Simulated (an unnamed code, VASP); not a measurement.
# Cross-check of Hf5Al38O67 (amorphous 21HfO2-79Al2O3 (mol %)) between VASP and the unnamed code, part 2 of 2

Aim: how closely do two programs agree when they are given the same cell, functional and k mesh? Of the first pair: The structure shown is the start of the unnamed-code relaxation below; VASP solves that cell, so the two are compared at the walk's first step.

VASP 6.6.1 and the unnamed code.

So far: Starting point; the unnamed code: relaxation, PBE; VASP: single point, PBE, start cell, pair 1.

## (4) Comparison

Known differences besides the potentials themselves: the data sets hold 646 valence electrons in the unnamed code (on its default PAW (the set named soft_2) files) and 566 in VASP; the cutoff is 420 eV in the unnamed code and 520 eV in VASP (PREC = Accurate, projectors in real space). Total energies have different zeros and are not compared.

Forces on 9 of the 110 atoms, those with the largest forces and the largest differences (eV/Å; atoms numbered as in POSCAR):

```csv
atom,"unnamed code x, y, z","VASP x, y, z"
O46,"0.118, 1.219, -0.148","0.086, 1.325, -0.190"
O58,"0.385, 0.382, -0.796","0.385, 0.370, -0.977"
O68,"0.968, 0.442, 0.328","1.026, 0.581, 0.292"
O70,"-1.295, -0.234, 0.936","-1.341, -0.295, 1.005"
O72,"-0.198, 0.458, -1.417","-0.205, 0.467, -1.429"
O76,"-0.782, -0.938, -0.428","-0.871, -0.964, -0.507"
O106,"1.154, -0.126, 1.282","1.174, -0.127, 1.298"
O109,"1.505, 0.078, -0.662","1.613, 0.194, -0.655"
O110,"0.975, -0.703, -0.455","1.009, -0.719, -0.465"
```

The forces differ by 39 meV/Å r.m.s., which is 8.6 % of the r.m.s. force of 0.458 eV/Å (both taken over all components).

## (5) the unnamed code: relaxation, PBE

This run makes the geometry at which the two programs are then compared. The cell compared in this pair holds 1219.45 Å³, against 1260.31 Å³ for the pair before.

The structure compared here is the end of the unnamed-code relaxation.

This is the run of step 2 again, met here at its other cell.

## (6) VASP: single point, PBE, relaxed cell, pair 2

The same cell, functional, mesh and smearing now go to VASP, with its own data sets.

INCAR reads:

```
SYSTEM = Hf5Al38O67
PREC = Accurate
ENCUT = 600
EDIFF = 1E-06
NELM = 120
ISMEAR = -1
SIGMA = 0.025
LREAL = Auto
ALGO = Normal
GGA = PE
NBANDS = 360
LASPH = .TRUE.
LORBIT = 11
LWAVE = .FALSE.
LCHARG = .FALSE.
ISIF = 2
GGA_COMPAT = .FALSE.
EFERMI = MIDGAP
NCORE = 2
```

POSCAR reads:

```
Hf5Al38O67
1.0
   10.6023430000      0.0663180000      0.0617750000
    0.0663180000     10.7285730000     -0.0473510000
    0.0617750000     -0.0473510000     10.7216450000
Hf Al O
5 38 67
Direct
    0.1062800000      0.1082500000      0.7069000000
    0.9576900000      0.0688700000      0.2339300000
    0.2677900000      0.8363900000      0.7093700000
    0.0464400000      0.4080600000      0.8993400000
    0.4295200000      0.0610900000      0.9033200000
    0.0240900000      0.7324600000      0.2660900000
    0.1479300000      0.5452000000      0.4423700000
    0.3137400000      0.0824000000      0.2214500000
    0.5016500000      0.8910300000      0.3848000000
    0.9151200000      0.7838200000      0.9814500000
    0.6807900000      0.2218700000      0.0849200000
    0.4254500000      0.7491600000      0.9729600000
    0.5956200000      0.3365500000      0.3710700000
    0.6205400000      0.0417300000      0.2188400000
    0.5633800000      0.4729600000      0.6255500000
    0.7641400000      0.9996300000      0.4880900000
    0.7723000000      0.8186000000      0.2518100000
    0.2345300000      0.2946800000      0.5499900000
    0.8527800000      0.5305500000      0.3974100000
    0.0463800000      0.3980200000      0.2172000000
    0.7453900000      0.3539100000      0.8806200000
    0.5843800000      0.9090700000      0.6811900000
    0.6646200000      0.6414800000      0.8419100000
    0.8380300000      0.4407300000      0.6427700000
    0.3645300000      0.3124200000      0.7895100000
    0.7028500000      0.7179200000      0.5479300000
    0.5324400000      0.4978800000      0.0552100000
    0.4208500000      0.7010000000      0.4946000000
    0.9155800000      0.1012200000      0.9232600000
    0.1557700000      0.9790200000      0.9984600000
[... 74 atom lines left out ...]
    0.4775200000      0.7279900000      0.3236200000
    0.7793000000      0.6735200000      0.9552600000
    0.3384000000      0.2355100000      0.9355600000
    0.1487800000      0.9495300000      0.5931700000
    0.1474800000      0.6752100000      0.6845600000
    0.3523800000      0.2684200000      0.4425200000
```

KPOINTS reads:

```
Automatic mesh
0
Gamma
1 1 1
0 0 0
```

Potentials, in the order of the species: Hf_pv, Al and O (PBE family, release 64).

The run is started by

```console
$ mpirun -np 8 vasp_gam
```

Numbers of over 12 decimals in the logs are rounded to 6 here.

The log of the run:

```text
[... set-up lines as in an earlier step ...]
 entering main loop
       N       E                     dE             d eps       ncg     rms          rms(c)
DAV:   1     0.525674478458E+04    0.52567E+04   -0.36731E+05   728   0.176E+03
DAV:   2    -0.517593572653E+03   -0.57743E+04   -0.55750E+04   880   0.404E+02
DAV:   3    -0.966829065952E+03   -0.44924E+03   -0.44590E+03   840   0.114E+02
DAV:   4    -0.975578885649E+03   -0.87498E+01   -0.87103E+01   848   0.173E+01
[...]
DAV:  17    -0.847711498075E+03    0.34398E-05   -0.34265E-05   888   0.180E-02    0.127E-02
DAV:  18    -0.847711497419E+03    0.65623E-06   -0.22339E-05   832   0.114E-02    0.724E-03
DAV:  19    -0.847711496976E+03    0.44274E-06   -0.37146E-06   752   0.516E-03
   1 F= -.84771150E+03 E0= -.84771150E+03  d E =0.000000E+00
```

OUTCAR, selected parts (step 6):

```text
  FREE ENERGIE OF THE ION-ELECTRON SYSTEM (eV)
  ---------------------------------------------------
  free  energy   TOTEN  =      -847.7114969763 eV

  energy  without entropy=     -847.7114969763  energy(sigma->0) =     -847.71149698
```

The run ends at a pressure of -0.72 GPa, with forces up to 0.17 eV/Å.

## (7) Differences

What differs besides the data sets and the points named for the pairs above, as far as they apply: the data sets hold 646 valence electrons in the unnamed code (on its default PAW (the set named soft_2) files) and 566 in VASP; the cutoff is 420 eV in the unnamed code and 600 eV in VASP (PREC = Accurate, projectors in real space). Total energies have different zeros and are not compared.

Compared:

```csv
quantity,unnamed code,VASP,difference
pressure (GPa),0.01,-0.72,+0.73
gap on the k mesh (eV),3.661,3.645,+0.016
```

Forces on 7 of the 110 atoms, those with the largest forces and the largest differences (eV/Å; atoms numbered as in POSCAR):

```csv
atom,"unnamed code x, y, z","VASP x, y, z"
O50,"0.000, -0.001, 0.002","0.149, -0.035, 0.060"
O56,"-0.010, 0.000, 0.000","-0.131, -0.019, 0.078"
O67,"-0.003, -0.002, 0.000","-0.129, -0.093, 0.015"
O83,"-0.005, -0.005, 0.002","0.140, 0.048, -0.040"
O84,"0.000, 0.001, -0.004","-0.055, 0.033, -0.152"
O89,"-0.006, 0.004, 0.002","-0.138, -0.029, 0.059"
O98,"0.003, 0.004, 0.000","-0.086, 0.118, 0.047"
```

The forces differ by 40 meV/Å r.m.s., where the r.m.s. force is 0.003 eV/Å in the unnamed code and 0.040 eV/Å in VASP: the atoms lie near their places of rest in the unnamed code, so a percentage would say little (all taken over all components). A gap on the mesh is an upper bound, since the band edges may lie between its points; neither run holds spin-orbit coupling, which can move the band edges of a compound of Hf.

## (8) Outcome

* r.m.s. force difference (single point, PBE, start cell, pair 1): 8.6 % of the r.m.s. force
* r.m.s. force difference (single point, PBE, relaxed cell, pair 2): 40 meV/Å
* difference in pressure (single point, PBE, relaxed cell, pair 2): 0.73 GPa

What this shows: The r.m.s. force difference is 40 meV/Å (single point, PBE, relaxed cell, pair 2), beyond the 12 meV/Å picked in this series as the mark of a large difference. The data sets hold unlike numbers of valence electrons (646 in the unnamed code and 566 in VASP), so part of the differences may come from the potentials. What causes the difference of the single point, PBE, start cell, pair 1 pair stays open here. What causes the difference of the single point, PBE, relaxed cell, pair 2 pair stays open here. How closely two codes agree says nothing of how well the functional describes the real material.

[Lines on the potential files, build, host, timing and source positions are cut from VASP's logs without a mark.]

[Logs are printed without paths, hosts, clocks, repeated set-up lines and the standing remarks that a program may print on its own settings, such as how far it seeks lower states.]

[Hosts, paths, dates, database ids (printed as entryN), source tags and the programs' standing remarks are cut or masked in the printed files.]

[VASP runs that did not converge can be left out without a line of their own.]
